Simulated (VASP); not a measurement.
These are exact exchange on PBE orbitals, VASP's PBE PAW potentials (set 64) (plane waves; VASP) values and carry that method's errors.

The input files of a VASP run:

INCAR:
```
AEXX  =  1.0
AGGAC  =  0.0
ALDAC  =  0.0
ALGO  =  Eigenval
EDIFF  =  1E-8
ENCUT  =  350
GGA  =  PE
ISMEAR  =  0
ISYM  =  3
LASPH  =  .True.
LCHARG  =  .False.
LHFCALC  =  .True.
LREAL  =  .False.
LWAVE  =  .False.
NELM  =  1
PREC  =  Normal
PRECFOCK  =  Normal
SIGMA  =  0.01
SYSTEM  =  Si
```

### KPOINTS
```
Automatic mesh
0
Gamma
6 6 6
0 0 0
```

**POSCAR**
```
Si
2.67880
  0.0000000000   1.0000000000   1.0000000000
  1.0000000000   0.0000000000   1.0000000000
  1.0000000000   1.0000000000   0.0000000000
Si
2
Direct
  0.0000000000   0.0000000000   0.0000000000
  0.2500000000   0.2500000000   0.2500000000
```

POTCAR, in this order: Si_GW (PBE.64 set). Program: vasp_std. Read from the step before: WAVECAR.

What VASP printed:

### OUTCAR
```
 ion  position               nearest neighbor table
   1  0.000  0.000  0.000-   2 2.32   2 2.32   2 2.32   2 2.32
   2  0.250  0.250  0.250-   1 2.32   1 2.32   1 2.32   1 2.32
  LATTYP: Found a face centered cubic cell.
 ALAT       =     5.3576000000
 Subroutine PRICEL returns:
 Original cell was already a primitive cell.
 Subroutine GETGRP returns: Found 48 space group operations
The static configuration has the point symmetry T_d .
 The point group associated with its full space group is O_h .
The dynamic configuration has the point symmetry T_d .
 Subroutine INISYM returns: Found 48 space group operations
 Subroutine IBZKPT returns following result:
 Found     16 irreducible k-points:

 Following reciprocal coordinates:
            Coordinates               Weight
  0.000000  0.000000  0.000000      1.000000
  0.166667  0.000000  0.000000      8.000000
  0.333333  0.000000  0.000000      8.000000
  0.500000  0.000000  0.000000      4.000000
  0.166667  0.166667  0.000000      6.000000
  0.333333  0.166667  0.000000     24.000000
  0.500000  0.166667  0.000000     24.000000
 -0.333333  0.166667  0.000000     24.000000
 -0.166667  0.166667  0.000000     12.000000
  0.333333  0.333333  0.000000      6.000000
  0.500000  0.333333  0.000000     24.000000
 -0.333333  0.333333  0.000000     12.000000
  0.500000  0.500000  0.000000      3.000000
  0.500000  0.333333  0.166667     24.000000
 -0.333333  0.333333  0.166667     24.000000
 -0.333333  0.500000  0.166667     12.000000
 Subroutine IBZKPT_HF returns following result:
   k-points           NKPTS =     16   k-points in BZ     NKDIM =    216   number of bands    NBANDS=      8
   number of dos      NEDOS =    301   number of ions     NIONS =      2
   total plane-waves  NPLWV =   5832
   dimension x,y,z NGX =    18 NGY =   18 NGZ =   18
   dimension x,y,z NGXF=    36 NGYF=   36 NGZF=   36
   ions per type =               2
   PREC   = normal    normal or accurate (medium, high low for compatibility)
   ISTART =      1    job   : 0-new  1-cont  2-samecut
   ICHARG =      0    charge: 1-file 2-atom 10-const
   ISPIN  =      1    spin polarized calculation?
   LNONCOLLINEAR =      F non collinear calculations
   LSORBIT =      F    spin-orbit coupling
   INIWAV =      1    electr: 0-lowe 1-rand  2-diag
   ENCUT  =  350.0 eV  25.72 Ry    5.07 a.u.   5.78  5.78  5.78*2*pi/ulx,y,z
   NELM   =      1;   NELMIN=  2; NELMDL=  0     # of ELM steps
   EDIFF  = 0.1E-07   stopping-criterion for ELM
   LREAL  =      F    real-space projection
   NLSPLINE    = F    spline interpolate recip. space projectors
   LMAXMIX     =    2 max onsite mixed and CHGCAR
   VOSKOWN=      0    Vosko Wilk Nusair interpolation
   EDIFFG = 0.1E-06   stopping-criterion for IOM
   NSW    =      0    number of steps for IOM
   NBLOCK =      1;   KBLOCK =      1    inner block; outer block
   IBRION =     -1    ionic relax: 0-MD 1-quasi-New 2-CG
   NFREE  =      0    steps in history (QN), initial steepest desc. (CG)
   ISIF   =      0    stress and relaxation
   ISYM   =      3    0-nonsym 1-usesym 2-fastsym
   TEIN   =    0.0    initial temperature
   TEBEG  =    0.0;   TEEND  =   0.0 temperature during run
   SMASS  =  -3.00    Nose mass-parameter (am)
   PSTRESS=    0.0 pullay stress
   NELECT =       8.0000    total number of electrons
   EFERMI =   0.00;   METHOD = LEGACY
   ISMEAR =     0;   SIGMA  =   0.01  broadening in eV -4-tet -1-fermi 0-gaus
   IALGO  =      3    algorithm
   LDIAG  =      T    sub-space diagonalisation (order eigenvalues)
   IMIX   =      1    mixing-type and parameters
     AMIX     =   0.40;   BMIX     =  1.00
     AMIX_MAG =   1.60;   BMIX_MAG =  1.00
     AMIN     =   0.10
   GGA     = PE    functional components
...
```

OSZICAR:
```
       N       E                     dE             d eps       ncg     rms          rms(c)
EIG:   1    -0.184209832722E+02   -0.18421E+02    0.00000E+00     0   0.000E+00
   1 F= -.18420983E+02 E0= -.18420983E+02  d E =-.282765E-11
```

File OUTCAR:
```
------------------------ aborting loop because EDIFF is reached ----------------------------------------
  volume of cell :       38.45
      direct lattice vectors                 reciprocal lattice vectors
     0.000000000  2.678800000  2.678800000    -0.186650739  0.186650739  0.186650739
     2.678800000  0.000000000  2.678800000     0.186650739 -0.186650739  0.186650739
     2.678800000  2.678800000  0.000000000     0.186650739  0.186650739 -0.186650739
 POSITION                                       TOTAL-FORCE (eV/Angst)
 -----------------------------------------------------------------------------------
      0.00000      0.00000      0.00000         0.000000      0.000000      0.000000
      1.33940      1.33940      1.33940        -0.000000     -0.000000     -0.000000
 -----------------------------------------------------------------------------------
    total drift:                                0.000000      0.000000      0.000000
  FREE ENERGIE OF THE ION-ELECTRON SYSTEM (eV)
  ---------------------------------------------------
  free  energy   TOTEN  =       -18.4209832722 eV

  energy  without entropy=      -18.4209832722  energy(sigma->0) =      -18.42098327

  exchange ACFDT corr.  =        -0.00000000  see jH, gK, PRB 81, 115126
```
(Selected blocks of OUTCAR.)

The energy holds exact exchange and no correlation. The 6×6×6 mesh is coarse for exact exchange, which converges slowly in k-points.

The compound is Si in the diamond structure. This cell is one point of a volume scan, at 0.96 of the reference volume.
